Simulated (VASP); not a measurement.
A 63-atom supercell of GaAs (zinc blende) holds Ga vacancy in charge state +0. Its atoms are relaxed with PBE twice, with the total moment held at 1 and at 3 μB, and HSE06 energies are then computed at these fixed positions. The numbers are results of HSE06 screened hybrid, VASP's PBE PAW potentials (set 64) (plane waves; VASP), not measurements. Settings: PREC = Normal, LREAL = Auto, ISYM = 0, EDIFF = 1E-5, 400 eV cut-off, 1×1×1 Γ-centred mesh, Gaussian smearing of 0.050 eV, potentials Ga As.

The supercell is sampled at Γ alone, which is coarse: total energies, pressure and levels can be off, energies of defects by several tenths of an eV.

**Question.** Which spin state lies lower in this Γ-only supercell, and by how much?

**Answer.** The state with 3 μB lies lower, by 0.17 eV. This is no more than the error that sampling at Γ alone can bring, so a denser mesh should confirm the order.

The cell is a supercell with a defect, built from GaAs (zinc blende). The cell's shape comes from a PBE relaxation.
